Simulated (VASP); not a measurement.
# HCl in VASP: further runs

Runs on HCl. Level: r2SCAN. Tasks: single point, molecular dynamics.

All numbers are computed with VASP 6.6.1; they aren't measurements. Logs are shortened: lines on timing, memory, paths and dates and some standing lists are left out, and cuts for length are marked.

## 1. The cell of the first run

The cell holds a disordered packing, 12 atoms: a = 6.739 Å, b = 6.739 Å, c = 6.739 Å, α = 90.00°, β = 90.00°, γ = 90.00°.

## 2. Single point, r2SCAN

Input file POSCAR:

```
HCl
1.0
    6.7386640000      0.0000000000      0.0000000000
    0.0000000000      6.7386640000      0.0000000000
    0.0000000000      0.0000000000      6.7386640000
Cl H
6 6
Direct
    0.0154934355      0.8192450108      0.1100315616
    0.8310274727      0.1961671556      0.5219025798
    0.5411050815      0.5461475957      0.2395047117
    0.1749967479      0.4010141018      0.8508300857
    0.2642706803      0.9054143367      0.5514743907
    0.5494363033      1.0438237579     -0.0346302330
    0.0800541130      0.6638938835      0.0147155363
    0.9818691334      0.0766357235      0.5405313420
    0.7016047212      0.6459112342      0.2090033196
    0.0184721449      0.3631718160      0.7412382981
    0.3603054097      0.9759642107      0.7036576205
    0.4124635566      0.9913576736      0.0878322871
```

Input file INCAR.step1:

```
SYSTEM = HCl
ALGO     = Normal         ! electronic algorithm
EDIFF    = 1E-4           ! SCF threshold, eV
ENCUT    = 520            ! plane-wave cutoff, eV
GGA      = PE             ! functional
ISMEAR   = -1             ! smearing method
LASPH    = .TRUE.         ! aspherical terms in the spheres
LCHARG   = .FALSE.        ! write CHGCAR
LREAL    = .FALSE.        ! projectors in reciprocal space
LWAVE    = .TRUE.         ! write WAVECAR
NBANDS   = 36             ! bands
NELM     = 100            ! most SCF steps
PREC     = Accurate       ! precision mode
SIGMA    = 0.02           ! smearing width, eV
```

Input file INCAR.step2:

```
SYSTEM = HCl
ALGO     = Normal         ! electronic algorithm
EDIFF    = 1E-6           ! SCF threshold, eV
ENCUT    = 520            ! plane-wave cutoff, eV
ISIF     = 2              ! what is computed and relaxed
ISMEAR   = -1             ! smearing method
ISTART   = 1            
LASPH    = .TRUE.         ! aspherical terms in the spheres
LCHARG   = .TRUE.         ! write CHGCAR
LELF     = .TRUE.         ! ELF
LMIXTAU  = .TRUE.       
LREAL    = .FALSE.        ! projectors in reciprocal space
LVHAR    = .TRUE.       
LWAVE    = .FALSE.        ! write WAVECAR
METAGGA  = R2SCAN         ! meta-GGA
NBANDS   = 36             ! bands
NELM     = 100            ! most SCF steps
PREC     = Accurate       ! precision mode
SIGMA    = 0.02           ! smearing width, eV
```

Input file KPOINTS:

```
k-points
0
G
  1 1 1
  0 0 0
```

Potentials or basis: VASP PAW PBE potentials, release 64 (Cl, H).

Launch:

```sh
$ cat potpaw_PBE.64/Cl/POTCAR potpaw_PBE.64/H/POTCAR > POTCAR
$ cp INCAR.step1 INCAR
$ mpirun -np 1 vasp_gam > vasp.out
$ cp INCAR.step2 INCAR
$ mpirun -np 1 vasp_gam > vasp.out
```

OUTCAR:

```text
SYSTEM = HCl
   EDIFF = 1E-6
   ENCUT = 520
   ISIF = 2
   ISMEAR = -1
   ISTART = 1
   LASPH = .TRUE.
   LREAL = .FALSE.
   METAGGA = R2SCAN
   NELM = 100
   PREC = Accurate

 ion  position               nearest neighbor table
   1  0.015  0.819  0.110-   7 1.30
   2  0.831  0.196  0.522-   8 1.30
   3  0.541  0.546  0.240-   9 1.29
   4  0.175  0.401  0.851-  10 1.31
   5  0.264  0.905  0.551-  11 1.30
   6  0.549  0.044  0.965-  12 1.29
   7  0.080  0.664  0.015-   1 1.30
   8  0.982  0.077  0.541-   2 1.30
   9  0.702  0.646  0.209-   3 1.29
  10  0.018  0.363  0.741-   4 1.31
  11  0.360  0.976  0.704-   5 1.30
  12  0.412  0.991  0.088-   6 1.29

  LATTYP: Found a simple cubic cell.
 ALAT       =     6.7386640000

  Lattice vectors:

 A1 = (   6.7386640000,   0.0000000000,   0.0000000000)
 A2 = (   0.0000000000,   6.7386640000,   0.0000000000)
 A3 = (   0.0000000000,   0.0000000000,   6.7386640000)

Analysis of symmetry for initial positions (statically):
=====================================================================
 Subroutine PRICEL returns:
 Original cell was already a primitive cell.

 Routine SETGRP: Setting up the symmetry group for a
 simple cubic supercell.

 Subroutine GETGRP returns: Found  1 space group operations
 (whereof  1 operations were pure point group operations)
 out of a pool of 48 trial point group operations.

The static configuration has the point symmetry C_1 .

Analysis of symmetry for dynamics (positions and initial velocities):
=====================================================================
 Subroutine PRICEL returns:
 Original cell was already a primitive cell.

 Routine SETGRP: Setting up the symmetry group for a
 simple cubic supercell.

 Subroutine GETGRP returns: Found  1 space group operations
 (whereof  1 operations were pure point group operations)
 out of a pool of 48 trial point group operations.

The dynamic configuration has the point symmetry C_1 .

 Subroutine INISYM returns: Found  1 space group operations
 (whereof  1 operations are pure point group operations),
 and found     1 'primitive' translations

----------------------------------------------------------------------------------------

                                     Primitive cell

  volume of cell :     306.0000

  direct lattice vectors                    reciprocal lattice vectors
     6.738664000  0.000000000  0.000000000     0.148397368  0.000000000  0.000000000
     0.000000000  6.738664000  0.000000000     0.000000000  0.148397368  0.000000000
     0.000000000  0.000000000  6.738664000     0.000000000  0.000000000  0.148397368

  length of vectors
     6.738664000  6.738664000  6.738664000     0.148397368  0.148397368  0.148397368

  position of ions in fractional coordinates (direct lattice)
     0.015493435  0.819245011  0.110031562
     0.831027473  0.196167156  0.521902580
     0.541105081  0.546147596  0.239504712
     0.174996748  0.401014102  0.850830086
     0.264270680  0.905414337  0.551474391
     0.549436303  0.043823758  0.965369767
     0.080054113  0.663893884  0.014715536
     0.981869133  0.076635723  0.540531342
     0.701604721  0.645911234  0.209003320
     0.018472145  0.363171816  0.741238298
     0.360305410  0.975964211  0.703657621
     0.412463557  0.991357674  0.087832287

  ion indices of the primitive-cell ions
   primitive index   ion index
                 1           1
                 2           2
                 3           3
                 4           4
                 5           5
                 6           6
                 7           7
                 8           8
                 9           9
                10          10
                11          11
                12          12

----------------------------------------------------------------------------------------

 KPOINTS: k-points

Automatic generation of k-mesh.
 Grid dimensions read from file:
 generate k-points for:    1    1    1

 Generating k-lattice:

  Cartesian coordinates                     Fractional coordinates (reciprocal lattice)
     0.148397368  0.000000000  0.000000000     1.000000000  0.000000000  0.000000000
     0.000000000  0.148397368  0.000000000     0.000000000  1.000000000  0.000000000
     0.000000000  0.000000000  0.148397368     0.000000000  0.000000000  1.000000000

  Length of vectors
     0.148397368  0.148397368  0.148397368

  Shift w.r.t. Gamma in fractional coordinates (k-lattice)
     0.000000000  0.000000000  0.000000000

 Subroutine IBZKPT returns following result:
 ===========================================

 Found      1 irreducible k-points:

 Following reciprocal coordinates:
            Coordinates               Weight
  0.000000  0.000000  0.000000      1.000000
   k-points           NKPTS =      1   k-points in BZ     NKDIM =      1   number of bands    NBANDS=     36
   number of dos      NEDOS =    301   number of ions     NIONS =     12
   total plane-waves  NPLWV = 125000
   dimension x,y,z NGX =    50 NGY =   50 NGZ =   50
   dimension x,y,z NGXF=   100 NGYF=  100 NGZF=  100
   ions per type =               6   6
   NGX,Y,Z   is equivalent  to a cutoff of  12.34, 12.34, 12.34 a.u.
   NGXF,Y,Z  is equivalent  to a cutoff of  24.67, 24.67, 24.67 a.u.
 SYSTEM =  HCl
   PREC   = accura    normal or accurate (medium, high low for compatibility)
   ISTART =      1    job   : 0-new  1-cont  2-samecut
   ICHARG =      0    charge: 1-file 2-atom 10-const
   ISPIN  =      1    spin polarized calculation?
   LNONCOLLINEAR =      F non collinear calculations
   LSORBIT =      F    spin-orbit coupling
   LASPH  =      T    aspherical Exc in radial PAW
   ENCUT  =  520.0 eV  38.22 Ry    6.18 a.u.  12.53 12.53 12.53*2*pi/ulx,y,z
   NELM   =    100;   NELMIN=  2; NELMDL=  0     # of ELM steps
   EDIFF  = 0.1E-05   stopping-criterion for ELM
   LREAL  =      F    real-space projection
   EDIFFG = 0.1E-04   stopping-criterion for IOM
   NSW    =      0    number of steps for IOM
   IBRION =     -1    ionic relax: 0-MD 1-quasi-New 2-CG
   NFREE  =      0    steps in history (QN), initial steepest desc. (CG)
   ISIF   =      2    stress and relaxation
   ISYM   =      2    0-nonsym 1-usesym 2-fastsym
   POTIM  = 0.5000    time-step for ionic-motion
   TEBEG  =    0.0;   TEEND  =   0.0 temperature during run
   PSTRESS=    0.0 pullay stress
   NELECT =      48.0000    total number of electrons
   NUPDOWN=      -1.0000    fix difference up-down
   EMIN   =  10.00;   EMAX   =-10.00  energy-range for DOS
   EFERMI =   0.00;   METHOD = LEGACY
   ISMEAR =    -1;   SIGMA  =   0.02  broadening in eV -4-tet -1-fermi 0-gaus
   EFERMI_NEDOS =   21; number of points for ismear=-14 and -15
   IALGO  =     38    algorithm
   IMIX   =      4    mixing-type and parameters
     AMIX     =   0.40;   BMIX     =  1.00
     AMIX_MAG =   1.60;   BMIX_MAG =  1.00
  volume/ion in A,a.u.               =      25.50       172.08
  Fermi-wavevector in a.u.,A,eV,Ry     =   0.882907  1.668452 10.606069  0.779524
  Thomas-Fermi vector in A             =   2.003601
   LORBIT       =      0    0 simple, 1 ext, 2 COOP (PROOUT), +10 PAW based schemes
   METAGGA = R2SCAN    functional components
   LHFCALC =     F    Hartree Fock is set to
   AEXX    =    0.0000 exact exchange contribution
   IVDW    =     0    specifies the selected vdW correction
   LEPSILON=     F    determine dielectric tensor
   LRPA    =     F    only Hartree local field effects (RPA)
 non-spin polarized calculation
  energy-cutoff  :      520.00
  volume of cell :      306.00
 maximum number of plane-waves:      4109
 NGX is ok and might be reduce to    50
   NGX = 25   NGY = 25   NGZ = 25

 number of electron      47.9999998 magnetization

 Free energy of the ion-electron system (eV)
  ---------------------------------------------------
  ext. energy  EPLUGINS =         0.00000000
  ---------------------------------------------------
  free energy    TOTEN  =       -63.58466344 eV

  energy without entropy =      -63.58466344  energy(sigma->0) =      -63.58466344

 E-fermi :  -3.4844     XC(G=0):  -6.2456

 val. band max:       -4.0202062859   @ k =   0.0000   0.0000   0.0000
 cond. band min:       2.2690961512   @ k =   0.0000   0.0000   0.0000
 fundamental gap:      6.2893024372
 Fermi energy:        -3.4843789924

 k-point     1 :       0.0000    0.0000    0.0000
  band No.  band energies     occupation
      1     -18.7880      2.00000
      2     -18.5229      2.00000
      3     -18.4133      2.00000
      4     -18.2701      2.00000
      5     -18.1698      2.00000
      6     -17.9926      2.00000
[... 28 lines left out ...]
     35       6.1925      0.00000
     36       6.6028      0.00000

------------------------ aborting loop because EDIFF is reached ----------------------------------------

  FORCE on cell =-STRESS in cart. coord.  units (eV):
  Direction    XX          YY          ZZ          XY          YZ          ZX
  --------------------------------------------------------------------------------------
  -------------------------------------------------------------------------------------
  Total       -0.6918050      0.1871000     -0.2997890     -0.7228710      0.0749077      0.0893176
  in kB       -3.6222037      0.9796319     -1.5696573     -3.7848611      0.3922073      0.4676559
  external PRESSURE =      -1.4040764 kB  Pullay stress =       0.0000000 kB

 VOLUME and BASIS-vectors are now :
 -----------------------------------------------------------------------------
  energy-cutoff  :      520.00
  volume of cell :      306.00
      direct lattice vectors                 reciprocal lattice vectors
     6.738664000  0.000000000  0.000000000     0.148397368  0.000000000  0.000000000
     0.000000000  6.738664000  0.000000000     0.000000000  0.148397368  0.000000000
     0.000000000  0.000000000  6.738664000     0.000000000  0.000000000  0.148397368

 POSITION                                       TOTAL-FORCE (eV/Angst)
 -----------------------------------------------------------------------------------
      0.10441      5.52062      0.74147         0.029299     -0.055450     -0.030926
      5.60001      1.32190      3.51693         0.054003     -0.053440     -0.012347
      3.64633      3.68031      1.61394         0.120004      0.076935     -0.007229
      1.17924      2.70230      5.73346        -0.295360     -0.079777     -0.205828
      1.78083      6.10128      3.71620         0.054179      0.029544      0.073481
      3.70247      0.29531      6.50530        -0.073367     -0.013026      0.055944
      0.53946      4.47376      0.09916        -0.031399      0.045285      0.033525
      6.61649      0.51642      3.64246        -0.061934      0.057343      0.001868
      4.72788      4.35258      1.40840        -0.104009     -0.065165     -0.001782
      0.12448      2.44729      4.99496         0.309415      0.079297      0.206134
      2.42798      6.57669      4.74171        -0.059830     -0.041403     -0.068496
      2.77945      6.68043      0.59187         0.058998      0.019857     -0.044345
 -----------------------------------------------------------------------------------
    total drift:                                0.001911     -0.000297      0.002709

  FREE ENERGIE OF THE ION-ELECTRON SYSTEM (eV)
  ---------------------------------------------------
  free  energy   TOTEN  =       -63.5846634418 eV

  energy  without entropy=      -63.5846634418  energy(sigma->0) =      -63.58466344
```

It took 57 s on 1 thread of Intel Xeon Platinum 8488C (Sapphire Rapids), shared host; peak memory 0.35 GiB.

Results:

```yaml
Free_energy: -63.5847 eV
Pressure: -0.1 GPa
Largest_force: 0.380 eV/Å
```

Forces on the atoms (eV/Å):
```
Cl   0.029 -0.055 -0.031
Cl   0.054 -0.053 -0.012
Cl   0.120  0.077 -0.007
Cl  -0.295 -0.080 -0.206
Cl   0.054  0.030  0.073
Cl  -0.073 -0.013  0.056
H   -0.031  0.045  0.034
H   -0.062  0.057  0.002
H   -0.104 -0.065 -0.002
H    0.309  0.079  0.206
H   -0.060 -0.041 -0.068
H    0.059  0.020 -0.044
```

Caveat: the k points lie up to 0.93 Å⁻¹ apart, too coarse for converged energies, forces and pressures; the PAW data sets were made with another functional, which shifts forces and pressure a little.

## 3. Single point, r2SCAN

Input file POSCAR:

```
HCl
1.0
    6.7386640000      0.0000000000      0.0000000000
    0.0000000000      6.7386640000      0.0000000000
    0.0000000000      0.0000000000      6.7386640000
Cl H
6 6
Direct
    0.0270083209      0.8159035678      0.0992629993
    0.8374063464      0.1982143642      0.5287249817
    0.5487883058      0.5367087601      0.2229522054
    0.1744559456      0.3982540159      0.8383709293
    0.2664326341      0.9159679129      0.5596658329
    0.5351357480      1.0527309271     -0.0231796688
    0.0867531012      0.6444749286      0.0542243982
    1.0027952128      0.0842303460      0.5380443364
    0.6470570428      0.7013853191      0.2039870218
    0.0135486797      0.4076475693      0.7241494753
    0.3086962045      0.9570591441      0.7434411331
    0.3697172021      1.0493771466      0.0743025621
```

Input file INCAR.step1:

```
SYSTEM = HCl
  PREC = Accurate
  ENCUT = 520
  ISMEAR = -1
  SIGMA = 0.02
  LREAL = .FALSE.
  LASPH = .TRUE.
  NELM = 80
  NBANDS = 36
  GGA = PE
  ALGO = Normal
  EDIFF = 1E-4
  LWAVE = .TRUE.
  LCHARG = .FALSE.
```

Input file INCAR.step2:

```
SYSTEM = HCl
  PREC = Accurate
  ENCUT = 520
  EDIFF = 1E-6
  ISMEAR = -1
  SIGMA = 0.02
  LREAL = .FALSE.
  LASPH = .TRUE.
  NELM = 80
  ALGO = Normal
  ISIF = 2
  LWAVE = .FALSE.
  LCHARG = .FALSE.
  METAGGA = R2SCAN
  LMIXTAU = .TRUE.
  NBANDS = 36
  ISTART = 1
```

Input file KPOINTS:

```
regular mesh
0
G
  1 1 1
  0 0 0
```

Potentials or basis: VASP PAW PBE potentials, release 64 (Cl, H).

Launch:

```sh
$ cat potpaw_PBE.64/Cl/POTCAR potpaw_PBE.64/H/POTCAR > POTCAR
$ cp INCAR.step1 INCAR
$ mpirun -np 1 vasp_gam > vasp.out
$ cp INCAR.step2 INCAR
$ mpirun -np 1 vasp_gam > vasp.out
```

It took 46 s on 1 thread of Intel Xeon Platinum 8488C (Sapphire Rapids), shared host; peak memory 0.34 GiB.

It converged, with:

```yaml
Free_energy: -63.3731 eV
Pressure: -0.3 GPa
Largest_force: 1.180 eV/Å
```

Forces on the atoms (eV/Å):
```
Cl  -0.395  1.057  0.347
Cl   0.790 -0.633 -0.109
Cl   0.257  0.456  0.004
Cl  -0.634  0.152 -0.435
Cl  -0.066 -0.096  0.130
Cl  -0.274 -0.021  0.226
H    0.359 -0.891 -0.316
H   -0.926  0.633  0.011
H   -0.266 -0.434  0.044
H    0.757 -0.214  0.533
H    0.082  0.000 -0.349
H    0.317 -0.010 -0.085
```

Stress tensor (GPa, compression positive):
```
-1.05 -0.10  0.02
-0.10  0.29  0.41
 0.02  0.41 -0.04
```

Levels at points of the mesh, in eV from the Fermi level:
```tsv
k point	band 21	band 22	band 23	band 24	band 25	band 26	band 27	band 28
(0.00, 0.00, 0.00)	-0.92	-0.83	-0.63	-0.49	5.68	6.99	7.28	7.37
```

Caveat: the k points lie up to 0.93 Å⁻¹ apart, too coarse for converged energies, forces and pressures; the PAW data sets were made with another functional, which shifts forces and pressure a little.

(Continued in part 2 of 3.)
